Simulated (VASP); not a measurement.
Level of theory: LDA (Ceperley-Alder, Perdew-Zunger), VASP's LDA PAW potentials (set 64) (plane waves; VASP).

A VASP calculation is set up with these files.

**INCAR**
```
# general
SYSTEM  = As
PREC    = Accurate
ENCUT   = 400
LREAL   = .False.
LASPH   = .True.

# electronic loop
EDIFF   = 1E-6
NELM    = 100
ALGO    = Normal
LMAXMIX = 4

# smearing
ISMEAR  = 1
SIGMA   = 0.1

# ions
IBRION  = 2
NSW     = 60
ISIF    = 3
EDIFFG  = -0.01

# output
LWAVE   = .False.
LCHARG  = .False.
```

File POSCAR:
```
As
1
    3.6803640000    -1.8800000000     0.0000000000
    3.6803640000     1.8800000000     0.0000000000
    2.7200240000     0.0000000000     3.1114220000
As
2
Direct
  0.2270000000   0.2270000000   0.2270000000
  0.7730000000   0.7730000000   0.7730000000
```

File KPOINTS:
```
kpoints
0
Gamma
  11 11 11
0 0 0
```

POTCAR, in this order: As (LDA.64 set). Program: vasp_std.

Output of the run:

File OUTCAR:
```
 ion  position               nearest neighbor table
   1  0.227  0.227  0.227-   2 2.52   2 2.52   2 2.52
   2  0.773  0.773  0.773-   1 2.52   1 2.52   1 2.52
  LATTYP: Found a trigonal (rhomboedric) cell.
 ALAT       =     4.1327326520
 COS(alpha) =     0.5861231962
 Subroutine PRICEL returns:
 Original cell was already a primitive cell.
 Subroutine GETGRP returns: Found 12 space group operations
The static configuration has the point symmetry D_3d.
The dynamic configuration has the point symmetry D_3d.
 Subroutine INISYM returns: Found 12 space group operations
 Subroutine IBZKPT returns following result:
 Found    146 irreducible k-points:

 Following reciprocal coordinates:
            Coordinates               Weight
  0.000000  0.000000  0.000000      1.000000
  0.090909  0.000000 -0.000000      6.000000
  0.181818  0.000000  0.000000      6.000000
  0.272727 -0.000000 -0.000000      6.000000
  0.363636  0.000000 -0.000000      6.000000
  0.454545 -0.000000 -0.000000      6.000000
  0.090909  0.090909 -0.000000      6.000000
  0.181818  0.090909 -0.000000     12.000000
...
```

### OSZICAR
```
       N       E                     dE             d eps       ncg     rms          rms(c)
DAV:   1     0.235423909408E+02    0.23542E+02   -0.37123E+03  2644   0.744E+02
DAV:   2    -0.980158898352E+01   -0.33344E+02   -0.32298E+02  4053   0.111E+02
DAV:   3    -0.108072885509E+02   -0.10057E+01   -0.10040E+01  3016   0.235E+01
DAV:   4    -0.108121126402E+02   -0.48241E-02   -0.48222E-02  3285   0.178E+00
DAV:   5    -0.108121253350E+02   -0.12695E-04   -0.12695E-04  2980   0.809E-02    0.357E+00
DAV:   6    -0.107803802951E+02    0.31745E-01   -0.10484E-02  2850   0.650E-01    0.211E+00
DAV:   7    -0.107640349950E+02    0.16345E-01   -0.20238E-02  2822   0.923E-01    0.726E-02
DAV:   8    -0.107639947159E+02    0.40279E-04   -0.45505E-04  2717   0.167E-01    0.227E-02
DAV:   9    -0.107639993761E+02   -0.46602E-05   -0.32518E-05  3014   0.406E-02    0.112E-02
DAV:  10    -0.107639990014E+02    0.37474E-06   -0.21371E-06  2030   0.967E-03
   1 F= -.10763999E+02 E0= -.10764000E+02  d E =-.107640E+02
       N       E                     dE             d eps       ncg     rms          rms(c)
DAV:   1    -0.107881127087E+02   -0.24113E-01   -0.55862E-01  2670   0.431E+00    0.529E-01
DAV:   2    -0.107775011543E+02    0.10612E-01   -0.15873E-02  2680   0.889E-01    0.305E-01
DAV:   3    -0.107731427779E+02    0.43584E-02   -0.13049E-02  2710   0.640E-01    0.717E-02
DAV:   4    -0.107731224872E+02    0.20291E-04   -0.15267E-04  2806   0.102E-01    0.512E-02
DAV:   5    -0.107731093782E+02    0.13109E-04   -0.21366E-05  3254   0.334E-02    0.142E-02
DAV:   6    -0.107731092876E+02    0.90581E-07   -0.26650E-06  2601   0.119E-02
   2 F= -.10773109E+02 E0= -.10773139E+02  d E =-.911029E-02
       N       E                     dE             d eps       ncg     rms          rms(c)
DAV:   1    -0.107752568701E+02   -0.21475E-02   -0.58100E-02  2670   0.138E+00    0.171E-01
DAV:   2    -0.107741602445E+02    0.10966E-02   -0.16461E-03  2688   0.289E-01    0.993E-02
DAV:   3    -0.107737046834E+02    0.45556E-03   -0.13502E-03  2716   0.206E-01    0.223E-02
DAV:   4    -0.107737025706E+02    0.21129E-05   -0.15554E-05  2802   0.326E-02    0.157E-02
DAV:   5    -0.107737012537E+02    0.13169E-05   -0.20757E-06  1876   0.106E-02    0.430E-03
DAV:   6    -0.107737012498E+02    0.39062E-08   -0.31003E-07  1329   0.431E-03
   3 F= -.10773701E+02 E0= -.10773754E+02  d E =-.970225E-02
       N       E                     dE             d eps       ncg     rms          rms(c)
DAV:   1    -0.107811505885E+02   -0.74493E-02   -0.28623E-01  2639   0.316E+00    0.200E-01
DAV:   2    -0.107806061547E+02    0.54443E-03   -0.87214E-03  2767   0.717E-01    0.103E-01
DAV:   3    -0.107800677666E+02    0.53839E-03   -0.16928E-03  2881   0.238E-01    0.227E-02
DAV:   4    -0.107800675587E+02    0.20786E-06   -0.58135E-05  2869   0.604E-02    0.181E-02
DAV:   5    -0.107800657930E+02    0.17657E-05   -0.55487E-06  3040   0.152E-02    0.615E-03
DAV:   6    -0.107800658226E+02   -0.29586E-07   -0.71895E-07  1351   0.637E-03
   4 F= -.10780066E+02 E0= -.10780172E+02  d E =-.636457E-02
       N       E                     dE             d eps       ncg     rms          rms(c)
DAV:   1    -0.107933181405E+02   -0.13252E-01   -0.17217E+00  2651   0.777E+00    0.498E-01
DAV:   2    -0.107899813269E+02    0.33368E-02   -0.52040E-02  2786   0.176E+00    0.254E-01
DAV:   3    -0.107867757219E+02    0.32056E-02   -0.99482E-03  2884   0.582E-01    0.570E-02
DAV:   4    -0.107867737370E+02    0.19849E-05   -0.35190E-04  2851   0.149E-01    0.463E-02
DAV:   5    -0.107867628088E+02    0.10928E-04   -0.33826E-05  3176   0.377E-02    0.157E-02
DAV:   6    -0.107867630606E+02   -0.25183E-06   -0.44289E-06  2651   0.155E-02
   5 F= -.10786763E+02 E0= -.10786856E+02  d E =-.130618E-01
       N       E                     dE             d eps       ncg     rms          rms(c)
DAV:   1    -0.107886266094E+02   -0.18638E-02   -0.32955E-02  2702   0.112E+00    0.124E-01
DAV:   2    -0.107881720646E+02    0.45454E-03   -0.79454E-04  2765   0.204E-01    0.707E-02
DAV:   3    -0.107879583106E+02    0.21375E-03   -0.56133E-04  2967   0.137E-01    0.172E-02
DAV:   4    -0.107879578519E+02    0.45866E-06   -0.61177E-06  2841   0.213E-02
   6 F= -.10787958E+02 E0= -.10788047E+02  d E =-.119479E-02
       N       E                     dE             d eps       ncg     rms          rms(c)
DAV:   1    -0.107882190847E+02   -0.26077E-03   -0.70147E-03  2702   0.515E-01    0.571E-02
DAV:   2    -0.107881228355E+02    0.96249E-04   -0.16806E-04  2788   0.937E-02    0.324E-02
DAV:   3    -0.107880778594E+02    0.44976E-04   -0.11900E-04  2972   0.631E-02    0.793E-03
DAV:   4    -0.107880777601E+02    0.99307E-07   -0.13391E-06  2296   0.100E-02
   7 F= -.10788078E+02 E0= -.10788172E+02  d E =-.131470E-02
       N       E                     dE             d eps       ncg     rms          rms(c)
DAV:   1    -0.107884284522E+02   -0.35059E-03   -0.89620E-03  2799   0.625E-01    0.594E-02
DAV:   2    -0.107883152877E+02    0.11316E-03   -0.35319E-04  2975   0.134E-01    0.342E-02
DAV:   3    -0.107882713260E+02    0.43962E-04   -0.13638E-04  3008   0.691E-02    0.645E-03
DAV:   4    -0.107882709742E+02    0.35178E-06   -0.49572E-06  2799   0.176E-02
   8 F= -.10788271E+02 E0= -.10788353E+02  d E =-.193214E-03
       N       E                     dE             d eps       ncg     rms          rms(c)
DAV:   1    -0.107882797701E+02   -0.84441E-05   -0.19455E-04  2793   0.921E-02    0.889E-03
DAV:   2    -0.107882774582E+02    0.23119E-05   -0.78695E-06  2970   0.201E-02    0.520E-03
DAV:   3    -0.107882765341E+02    0.92415E-06   -0.27776E-06  2455   0.991E-03
   9 F= -.10788277E+02 E0= -.10788361E+02  d E =-.198774E-03
       N       E                     dE             d eps       ncg     rms          rms(c)
DAV:   1    -0.107882981544E+02   -0.20696E-04   -0.49622E-04  2682   0.132E-01    0.119E-02
DAV:   2    -0.107882933640E+02    0.47904E-05   -0.16050E-05  2735   0.293E-02    0.806E-03
DAV:   3    -0.107882906877E+02    0.26764E-05   -0.68170E-06  2786   0.148E-02    0.138E-03
DAV:   4    -0.107882906806E+02    0.70088E-08   -0.45195E-08  1315   0.199E-03
  10 F= -.10788291E+02 E0= -.10788379E+02  d E =-.141466E-04
```

File OUTCAR:
```
------------------------ aborting loop because EDIFF is reached ----------------------------------------
  FORCE on cell =-STRESS in cart. coord.  units (eV):
  Direction    XX          YY          ZZ          XY          YZ          ZX
  --------------------------------------------------------------------------------------
  Total       -0.0117567      0.0011101     -0.0001156     -0.0000000      0.0000000     -0.0039713
  in kB       -0.4605406      0.0434857     -0.0045302     -0.0000000      0.0000000     -0.1555676
  external PRESSURE =      -0.1405284 kB  Pullay stress =       0.0000000 kB
  volume of cell :       40.90
      direct lattice vectors                 reciprocal lattice vectors
     3.501539420 -1.883287300 -0.057180440     0.140884800 -0.265493215 -0.116933652
     3.501539420  1.883287300 -0.057180440     0.140884800  0.265493215 -0.116933652
     2.539520216 -0.000000000  3.059682085     0.005265812  0.000000000  0.322460745
 POSITION                                       TOTAL-FORCE (eV/Angst)
 -----------------------------------------------------------------------------------
      2.20189     -0.00000      0.67961         0.007316     -0.000000      0.002258
      7.34071     -0.00000      2.26571        -0.007316      0.000000     -0.002258
 -----------------------------------------------------------------------------------
    total drift:                               -0.000000     -0.000000     -0.000000
  FREE ENERGIE OF THE ION-ELECTRON SYSTEM (eV)
  ---------------------------------------------------
  free  energy   TOTEN  =       -10.7882906806 eV

  energy  without entropy=      -10.7885544977  energy(sigma->0) =      -10.78837862

 reached required accuracy - stopping structural energy minimisation
```
(Selected blocks of OUTCAR.)

CONTCAR:
```
As
   1.00000000000000
     3.5015394195407015   -1.8832873003963517   -0.0571804397200377
     3.5015394195407015    1.8832873003963517   -0.0571804397200377
     2.5395202157908892   -0.0000000000000000    3.0596820845864623
  As
     2
Direct
     0.2307430343340162    0.2307430343340162    0.2307430343306030
     0.7692569656659839    0.7692569656659839    0.7692569656693971
```

File OUTCAR:
```
 val. band max:        5.9206814685   @ k =   0.4545  -0.0000  -0.0000

 cond. band min:       6.1356359124   @ k =   0.3636   0.1818   0.1818


 Fermi energy:         6.0844445577

 k-point     1 :       0.0000    0.0000    0.0000
  band No.  band energies     occupation
      1      -9.3334      2.00000
      2       0.4559      2.00000
      3       3.5808      2.00000
      4       3.8540      2.00000
      5       3.8540      2.00000
      6       8.1312      0.00000
      7       9.1365      0.00000
      8       9.1365      0.00000
      9      12.4202      0.00000

 k-point     2 :       0.0909    0.0000   -0.0000
  band No.  band energies     occupation
      1      -9.2198      2.00000
      2      -0.0404      2.00000
      3       3.6004      2.00000
      4       3.8020      2.00000
      5       3.9932      2.00000
      6       8.1932      0.00000
      7       8.8765      0.00000
      8       8.9360      0.00000
      9      11.8739      0.00000

 k-point     3 :       0.1818    0.0000    0.0000
  band No.  band energies     occupation
      1      -8.8808      2.00000
      2      -1.1860      2.00000
      3       3.5285      2.00000
      4       3.6775      2.00000
      5       4.3582      2.00000
      6       7.9162     -0.00000
      7       8.3088      0.00000
      8       8.3710      0.00000
      9      11.6272      0.00000

 k-point     4 :       0.2727   -0.0000   -0.0000
  band No.  band energies     occupation
      1      -8.3227      2.00000
      2      -2.5608      2.00000
      3       3.4869      2.00000
      4       3.5433      2.00000
      5       4.7134      2.00000
      6       7.2315     -0.00000
      7       7.5102     -0.00000
      8       7.6914     -0.00000
      9      12.3129      0.00000

 k-point     5 :       0.3636    0.0000   -0.0000
  band No.  band energies     occupation
      1      -7.5629      2.00000
      2      -3.9424      2.00000
      3       3.4450      2.00000
...
```

Energy and stress use the plane-wave basis of the starting cell.

The compound is As in the a7 structure. This run relaxes it. It is a semimetal: the sixth band is filled at some k-points and empty at others, so the space between the printed "val. band max" and "cond. band min" comes from the finite k-mesh and isn't a band gap. Symmetry was kept, so distortions that lower it aren't found.
